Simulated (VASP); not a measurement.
# Rh (P6_3/mmc) in VASP: notebook

Runs on Rh. Level: LDA. Tasks: density of states.

All numbers are computed with VASP 6.6.1; they aren't measurements. Logs are shortened: lines on timing, memory, paths and dates and some standing lists are left out, and cuts for length are marked.

## 1. The cell of the first run

Symmetry: P6_3/mmc, No. 194, hexagonal system. Conventional cell: a = 2.342 Å, b = 2.342 Å, c = 3.803 Å, α = 90.00°, β = 90.00°, γ = 120.00°. Around Rh (site symmetry -6m2) lie 12 Rh at 2.33 to 2.34 Å.

This isn't the form of Rh at room conditions, which is fcc.

## 2. Density of states, LDA (volume scaled by 0.68, PAW files)

Contents of POSCAR:

```
Rh
1.0
    2.3416541677      0.0000000000      0.0000000000
   -1.1708270839      2.0279319961      0.0000000000
    0.0000000000      0.0000000000      3.8032956602
Rh
2
Direct
    0.3333333333      0.6666666667      0.2500000000
    0.6666666667      0.3333333333      0.7500000000
```

Contents of INCAR.step1:

```
  PREC = Accurate
  ENCUT = 520
  EDIFF = 1E-6
  ISMEAR = -1
  SIGMA = 0.08
  LREAL = F
  LASPH = T
  NELM = 80
  ALGO = Normal
  ISIF = 2
  LWAVE = F
  LCHARG = T
  LMAXMIX = 4
  GGA = CA
  NBANDS = 22
```

Contents of KPOINTS.step1:

```
regular mesh
0
Gamma
  16 16 9
```

Contents of INCAR.step2:

```
  PREC = Accurate
  ENCUT = 520
  EDIFF = 1E-6
  ISMEAR = -5
  SIGMA = 0.08
  LREAL = F
  LASPH = T
  NELM = 80
  ALGO = Normal
  ISIF = 2
  LWAVE = F
  LCHARG = F
  LMAXMIX = 4
  GGA = CA
  LORBIT = 11
  NBANDS = 22
  NEDOS = 2001
  ICHARG = 11
```

Contents of KPOINTS.step2:

```
regular mesh
0
Gamma
  24 24 14
```

Potentials or basis: VASP PAW LDA potentials, release 64 (Rh_pv).

On the command line:

```console
$ cat potpaw_LDA.64/Rh_pv/POTCAR > POTCAR
$ cp INCAR.step1 INCAR
$ cp KPOINTS.step1 KPOINTS
$ mpirun -np 1 vasp_std > vasp.out
$ cp INCAR.step2 INCAR
$ cp KPOINTS.step2 KPOINTS
$ mpirun -np 1 vasp_std > vasp.out
```

OUTCAR:

```text
PREC = Accurate
   ENCUT = 520
   EDIFF = 1E-6
   ISMEAR = -5
   LREAL = F
   LASPH = T
   NELM = 80
   ISIF = 2
   GGA = CA
   LORBIT = 11
   ICHARG = 11

 ion  position               nearest neighbor table
   1  0.333  0.667  0.250-   2 2.33   2 2.33   2 2.33   2 2.33   2 2.33   2 2.33   2 3.31   2 3.31
                             2 3.31   2 3.31   2 3.31   2 3.31
   2  0.667  0.333  0.750-   1 2.33   1 2.33   1 2.33   1 2.33   1 2.33   1 2.33   1 3.31   1 3.31
                             1 3.31   1 3.31   1 3.31   1 3.31

  LATTYP: Found a hexagonal cell.
 ALAT       =     2.3416541677
 C/A-ratio  =     1.6241918694

  Lattice vectors:

 A1 = (   2.3416541677,   0.0000000000,   0.0000000000)
 A2 = (  -1.1708270839,   2.0279319961,   0.0000000000)
 A3 = (   0.0000000000,   0.0000000000,   3.8032956602)

Analysis of symmetry for initial positions (statically):
=====================================================================
 Subroutine PRICEL returns:
 Original cell was already a primitive cell.

 Routine SETGRP: Setting up the symmetry group for a
 hexagonal supercell.

 Subroutine GETGRP returns: Found 24 space group operations
 (whereof 12 operations were pure point group operations)
 out of a pool of 24 trial point group operations.

The static configuration has the point symmetry D_3d.
 The point group associated with its full space group is D_6h.

Analysis of symmetry for dynamics (positions and initial velocities):
=====================================================================
 Subroutine PRICEL returns:
 Original cell was already a primitive cell.

 Routine SETGRP: Setting up the symmetry group for a
 hexagonal supercell.

 Subroutine GETGRP returns: Found 24 space group operations
 (whereof 12 operations were pure point group operations)
 out of a pool of 24 trial point group operations.

The dynamic configuration has the point symmetry D_3d.
 The point group associated with its full space group is D_6h.

 Subroutine INISYM returns: Found 24 space group operations
 (whereof 12 operations are pure point group operations),
 and found     1 'primitive' translations

----------------------------------------------------------------------------------------

                                     Primitive cell

  volume of cell :      18.0608

  direct lattice vectors                    reciprocal lattice vectors
     2.341654168  0.000000000  0.000000000     0.427048543  0.246556591  0.000000000
    -1.170827084  2.027931996  0.000000000     0.000000000  0.493113182  0.000000000
     0.000000000  0.000000000  3.803295660     0.000000000  0.000000000  0.262929861

  length of vectors
     2.341654168  2.341654168  3.803295660     0.493113182  0.493113182  0.262929861

  position of ions in fractional coordinates (direct lattice)
     0.333333333  0.666666667  0.250000000
     0.666666667  0.333333333  0.750000000

  ion indices of the primitive-cell ions
   primitive index   ion index
                 1           1
                 2           2

----------------------------------------------------------------------------------------

 KPOINTS: regular mesh

Automatic generation of k-mesh.
 Grid dimensions read from file:
 generate k-points for:   24   24   14

 Generating k-lattice:

  Cartesian coordinates                     Fractional coordinates (reciprocal lattice)
     0.017793689  0.010273191  0.000000000     0.041666667  0.000000000  0.000000000
     0.000000000  0.020546383  0.000000000     0.000000000  0.041666667  0.000000000
     0.000000000  0.000000000  0.018780704     0.000000000  0.000000000  0.071428571

  Length of vectors
     0.020546383  0.020546383  0.018780704

  Shift w.r.t. Gamma in fractional coordinates (k-lattice)
     0.000000000  0.000000000  0.000000000

 TETIRR: Found   8183 inequivalent tetrahedra from    48384

 Subroutine IBZKPT returns following result:
 ===========================================

 Found    488 irreducible k-points:

 Following reciprocal coordinates:
            Coordinates               Weight
  0.000000  0.000000  0.000000      1.000000
  0.041667  0.000000  0.000000      6.000000
  0.083333  0.000000  0.000000      6.000000
  0.125000 -0.000000  0.000000      6.000000
  0.166667 -0.000000  0.000000      6.000000
  0.208333 -0.000000  0.000000      6.000000
[... 16 lines left out ...]
  0.416667  0.041667  0.000000     12.000000
  0.458333  0.041667  0.000000     12.000000
 [... further k-points ...]
   k-points           NKPTS =    488   k-points in BZ     NKDIM =    488   number of bands    NBANDS=     22
   number of dos      NEDOS =   2001   number of ions     NIONS =      2
   total plane-waves  NPLWV =   9072
   dimension x,y,z NGX =    18 NGY =   18 NGZ =   28
   dimension x,y,z NGXF=    36 NGYF=   36 NGZF=   56
   ions per type =               2
   NGX,Y,Z   is equivalent  to a cutoff of  12.78, 12.78, 12.24 a.u.
   NGXF,Y,Z  is equivalent  to a cutoff of  25.56, 25.56, 24.48 a.u.
 SYSTEM =  unknown system
   PREC   = accura    normal or accurate (medium, high low for compatibility)
   ISTART =      0    job   : 0-new  1-cont  2-samecut
   ICHARG =     11    charge: 1-file 2-atom 10-const
   ISPIN  =      1    spin polarized calculation?
   LNONCOLLINEAR =      F non collinear calculations
   LSORBIT =      F    spin-orbit coupling
   LASPH  =      T    aspherical Exc in radial PAW
   ENCUT  =  520.0 eV  38.22 Ry    6.18 a.u.   4.35  4.35  7.07*2*pi/ulx,y,z
   NELM   =     80;   NELMIN=  2; NELMDL=  0     # of ELM steps
   EDIFF  = 0.1E-05   stopping-criterion for ELM
   LREAL  =      F    real-space projection
   EDIFFG = 0.1E-04   stopping-criterion for IOM
   NSW    =      0    number of steps for IOM
   IBRION =     -1    ionic relax: 0-MD 1-quasi-New 2-CG
   NFREE  =      0    steps in history (QN), initial steepest desc. (CG)
   ISIF   =      2    stress and relaxation
   ISYM   =      2    0-nonsym 1-usesym 2-fastsym
   POTIM  = 0.5000    time-step for ionic-motion
   TEBEG  =    0.0;   TEEND  =   0.0 temperature during run
   PSTRESS=    0.0 pullay stress
   NELECT =      30.0000    total number of electrons
   NUPDOWN=      -1.0000    fix difference up-down
   EMIN   =  10.00;   EMAX   =-10.00  energy-range for DOS
   EFERMI =   0.00;   METHOD = LEGACY
   ISMEAR =    -5;   SIGMA  =   0.08  broadening in eV -4-tet -1-fermi 0-gaus
   EFERMI_NEDOS =   21; number of points for ismear=-14 and -15
   IALGO  =     38    algorithm
   IMIX   =      4    mixing-type and parameters
     AMIX     =   0.40;   BMIX     =  1.00
     AMIX_MAG =   1.60;   BMIX_MAG =  1.00
  volume/ion in A,a.u.               =       9.03        60.94
  Fermi-wavevector in a.u.,A,eV,Ry     =   1.938816  3.663830 51.144381  3.759006
  Thomas-Fermi vector in A             =   2.969082
   LORBIT       =     11    0 simple, 1 ext, 2 COOP (PROOUT), +10 PAW based schemes
   GGA     = CA    functional components
   LHFCALC =     F    Hartree Fock is set to
   AEXX    =    0.0000 exact exchange contribution
   IVDW    =     0    specifies the selected vdW correction
   LEPSILON=     F    determine dielectric tensor
   LRPA    =     F    only Hartree local field effects (RPA)
 non-spin polarized calculation
 Fermi weights with tetrahedron method with Bloechl corrections
  energy-cutoff  :      520.00
  volume of cell :       18.06
 maximum number of plane-waves:       513
 NGX is ok and might be reduce to    18

 number of electron      29.9999999 magnetization

 Free energy of the ion-electron system (eV)
  ---------------------------------------------------
  ext. energy  EPLUGINS =         0.00000000
  ---------------------------------------------------
  free energy    TOTEN  =       -11.47527097 eV

  energy without entropy =      -11.47527097  energy(sigma->0) =      -11.47527097

 E-fermi :  21.5687     XC(G=0): -17.1860

 val. band max:       21.7394525395   @ k =   0.0000   0.0000   0.0714
 cond. band min:      21.4464008649   @ k =   0.1250  -0.0000   0.5000
 fundamental gap:     -0.2930516745
 Fermi energy:        21.5686864798

 k-point     1 :       0.0000    0.0000    0.0000
  band No.  band energies     occupation
      1     -28.4527      2.00000
      2     -25.8947      2.00000
      3     -25.8947      2.00000
      4     -25.5120      2.00000
      5     -25.5119      2.00000
      6     -25.5119      2.00000
[... 14 lines left out ...]
     21      38.8249      0.00000
     22      40.6837      0.00000

 k-point     2 :       0.0417    0.0000    0.0000
  band No.  band energies     occupation
      1     -28.4370      2.00000
      2     -25.9349      2.00000
      3     -25.9074      2.00000
      4     -25.5529      2.00000
      5     -25.5181      2.00000
      6     -25.5171      2.00000
[... 14 lines left out ...]
     21      38.9594      0.00000
     22      40.6788      0.00000

 k-point     3 :       0.0833    0.0000    0.0000
  band No.  band energies     occupation
      1     -28.3903      2.00000
      2     -26.0523      2.00000
      3     -25.9441      2.00000
      4     -25.6721      2.00000
      5     -25.5363      2.00000
      6     -25.5327      2.00000
[... 14 lines left out ...]
     21      39.3384      0.00000
     22      40.6841      0.00000
[... 476 lines left out ...]
 k-point    23 :       0.4167    0.0417    0.0000
  band No.  band energies     occupation
      1     -28.0502      2.00000
      2     -27.5693      2.00000
      3     -27.2415      2.00000
      4     -26.5481      2.00000
      5     -26.1638      2.00000
      6     -25.8838      2.00000
[... 14 lines left out ...]
     21      36.3489      0.00000
     22      37.4750      0.00000

 k-point    24 :       0.4583    0.0417    0.0000
  band No.  band energies     occupation
      1     -28.1215      2.00000
      2     -27.6325      2.00000
      3     -27.1651      2.00000
      4     -26.5696      2.00000
      5     -26.2204      2.00000
      6     -25.8972      2.00000
[... 14 lines left out ...]
     21      36.5665      0.00000
     22      36.9916      0.00000

 [... further k-points ...]
[... 5 lines left out ...]
  --------------------------------------------------------------------------------------
  -------------------------------------------------------------------------------------
  Total       35.5991977     35.5991977     35.7219662     -0.0000000      0.0000000      0.0000000
  in kB     3158.0177137   3158.0177137   3168.9085526     -0.0000001      0.0000000      0.0000000
  external PRESSURE =    3161.6479934 kB  Pullay stress =       0.0000000 kB

 VOLUME and BASIS-vectors are now :
 -----------------------------------------------------------------------------
  energy-cutoff  :      520.00
  volume of cell :       18.06
      direct lattice vectors                 reciprocal lattice vectors
     2.341654168  0.000000000  0.000000000     0.427048543  0.246556591  0.000000000
    -1.170827084  2.027931996  0.000000000     0.000000000  0.493113182  0.000000000
     0.000000000  0.000000000  3.803295660     0.000000000  0.000000000  0.262929861

 POSITION                                       TOTAL-FORCE (eV/Angst)
 -----------------------------------------------------------------------------------
     -0.00000      1.35195      0.95082         0.000000      0.000000      0.000000
      1.17083      0.67598      2.85247        -0.000000     -0.000000      0.000000
 -----------------------------------------------------------------------------------
    total drift:                               -0.000000      0.000000     -0.000000

  FREE ENERGIE OF THE ION-ELECTRON SYSTEM (eV)
  ---------------------------------------------------
  free  energy   TOTEN  =       -11.4752709740 eV

  energy  without entropy=      -11.4752709740  energy(sigma->0) =      -11.47527097

 total charge

# of ion       s       p       d       tot
------------------------------------------
    1        0.643   6.691   7.711  15.046
    2        0.643   6.691   7.711  15.046
--------------------------------------------------
tot          1.287  13.382  15.423  30.092
```

Run time: 56 s. Hardware: 1 thread of Intel Xeon 6975P-C (Granite Rapids), shared host; peak memory 0.28 GiB.

What came out:

```yaml
Valence_electrons_inside_the_program's_atomic_spheres: Rh 15.05
```

States per cell in windows of 1 eV (zero at the Fermi level; states under -8 eV left out):
```tsv
from (eV)	total	Rh1_d	Rh2_d	Rh1_p	Rh2_p	Rh1_s	Rh2_s
-8.0	1.67	0.71	0.71	0.08	0.08	0.06	0.06
-7.0	1.53	0.67	0.67	0.06	0.06	0.04	0.04
-6.0	2.06	0.90	0.90	0.09	0.09	0.04	0.04
-5.0	1.97	0.83	0.83	0.11	0.11	0.04	0.04
-4.0	1.61	0.66	0.66	0.10	0.10	0.03	0.03
-3.0	1.23	0.51	0.51	0.07	0.07	0.02	0.02
-2.0	1.11	0.48	0.48	0.05	0.05	0.01	0.01
-1.0	1.35	0.61	0.61	0.03	0.03	0.01	0.01
0.0	2.06	0.96	0.96	0.03	0.03	0.02	0.02
1.0	1.01	0.45	0.45	0.03	0.03	0.02	0.02
2.0	0.32	0.09	0.09	0.05	0.05	0.02	0.02
3.0	0.32	0.09	0.09	0.06	0.06	0.02	0.02
4.0	0.34	0.08	0.08	0.07	0.07	0.02	0.02
5.0	0.32	0.08	0.08	0.08	0.08	0.02	0.02
6.0	0.31	0.07	0.07	0.08	0.08	0.02	0.02
7.0	0.31	0.06	0.06	0.09	0.09	0.02	0.02
```

Caveat: the cell as given lies far from equilibrium; tetrahedron occupations give inexact forces and stress in metals.

## 3. Density of states, LDA (volume scaled by 1, PAW files)

Contents of POSCAR:

```
Rh
1.0
    2.6696000917      0.0000000000      0.0000000000
   -1.3348000458      2.3119414974      0.0000000000
    0.0000000000      0.0000000000      4.3033262185
Rh
2
Direct
    0.3333333333      0.6666666667      0.2500000000
    0.6666666667      0.3333333333      0.7500000000
```

Contents of INCAR.step1:

```
PREC = Accurate ; ENCUT = 520
EDIFF = 1E-6 ; ISMEAR = -1
SIGMA = 0.08 ; LREAL = False
LASPH = True ; NELM = 80
ALGO = Normal ; ISIF = 2
LWAVE = False ; LCHARG = True
LMAXMIX = 4 ; NBANDS = 22
```

Contents of KPOINTS.step1:

```
Automatic mesh
0
Gamma
  16 16 9
```

Contents of INCAR.step2:

```
PREC = Accurate ; ENCUT = 520
EDIFF = 1E-6 ; ISMEAR = -5
SIGMA = 0.08 ; LREAL = False
LASPH = True ; NELM = 80
ALGO = Normal ; ISIF = 2
LWAVE = False ; LCHARG = False
LMAXMIX = 4 ; LORBIT = 11
NEDOS = 1001 ; ICHARG = 11
```

Contents of KPOINTS.step2:

```
Automatic mesh
0
Gamma
  24 24 14
```

Potentials or basis: VASP PAW LDA potentials, release 64 (Rh_pv).

On the command line:

```console
$ cat potpaw_LDA.64/Rh_pv/POTCAR > POTCAR
$ cp INCAR.step1 INCAR
$ cp KPOINTS.step1 KPOINTS
$ mpirun -np 1 vasp_std > vasp.out
$ cp INCAR.step2 INCAR
$ cp KPOINTS.step2 KPOINTS
$ mpirun -np 1 vasp_std > vasp.out
```

Run time: 60 s. Hardware: 1 thread of Intel Xeon 6975P-C (Granite Rapids), shared host; peak memory 0.31 GiB.

It converged, with:

* Valence electrons inside the program's atomic spheres: Rh 13.85

Levels at points of the mesh, in eV from the Fermi level:
| k point | band 12 | band 13 | band 14 | band 15 | band 16 | band 17 | band 18 | band 19 |
| --- | --- | --- | --- | --- | --- | --- | --- | --- |
| (0.00, 0.00, 0.00) | -2.68 | -2.68 | -2.07 | -2.07 | 0.13 | 0.13 | 0.67 | 8.96 |
| (0.50, 0.00, 0.00) | -2.38 | -2.33 | 0.44 | 0.69 | 0.77 | 3.12 | 5.28 | 10.51 |
| (0.00, 0.00, 0.50) | -3.37 | -3.37 | -3.37 | -0.47 | -0.47 | -0.47 | -0.47 | 14.96 |
| (0.50, 0.00, 0.50) | -1.81 | -0.36 | -0.36 | 0.64 | 0.64 | 2.69 | 2.69 | 9.62 |

States per cell in windows of 1 eV (zero at the Fermi level; states under -8 eV left out):
| from (eV) | total | Rh1_d | Rh2_d | Rh1_p | Rh2_p | Rh1_s | Rh2_s |
| --- | --- | --- | --- | --- | --- | --- | --- |
| -8.0 | 0.14 | 0.00 | 0.00 | 0.00 | 0.00 | 0.04 | 0.04 |
| -7.0 | 1.40 | 0.41 | 0.41 | 0.02 | 0.02 | 0.13 | 0.13 |
| -6.0 | 2.79 | 0.99 | 0.99 | 0.05 | 0.05 | 0.12 | 0.12 |
| -5.0 | 3.04 | 1.17 | 1.17 | 0.07 | 0.07 | 0.05 | 0.05 |
| -4.0 | 2.82 | 1.17 | 1.17 | 0.06 | 0.06 | 0.02 | 0.02 |
| -3.0 | 3.62 | 1.51 | 1.51 | 0.09 | 0.09 | 0.03 | 0.03 |
| -2.0 | 2.06 | 0.87 | 0.87 | 0.05 | 0.05 | 0.01 | 0.01 |
| -1.0 | 2.33 | 1.07 | 1.07 | 0.03 | 0.03 | 0.01 | 0.01 |
| 0.0 | 3.02 | 1.42 | 1.42 | 0.02 | 0.02 | 0.02 | 0.02 |
| 1.0 | 0.46 | 0.15 | 0.15 | 0.03 | 0.03 | 0.02 | 0.02 |
| 2.0 | 0.52 | 0.14 | 0.14 | 0.05 | 0.05 | 0.02 | 0.02 |
| 3.0 | 0.45 | 0.10 | 0.10 | 0.06 | 0.06 | 0.02 | 0.02 |
| 4.0 | 0.44 | 0.09 | 0.09 | 0.06 | 0.06 | 0.02 | 0.02 |
| 5.0 | 0.41 | 0.08 | 0.08 | 0.07 | 0.07 | 0.02 | 0.02 |
| 6.0 | 0.41 | 0.07 | 0.07 | 0.07 | 0.07 | 0.02 | 0.02 |
| 7.0 | 0.23 | 0.03 | 0.03 | 0.04 | 0.04 | 0.01 | 0.01 |

Caveat: tetrahedron occupations give inexact forces and stress in metals.
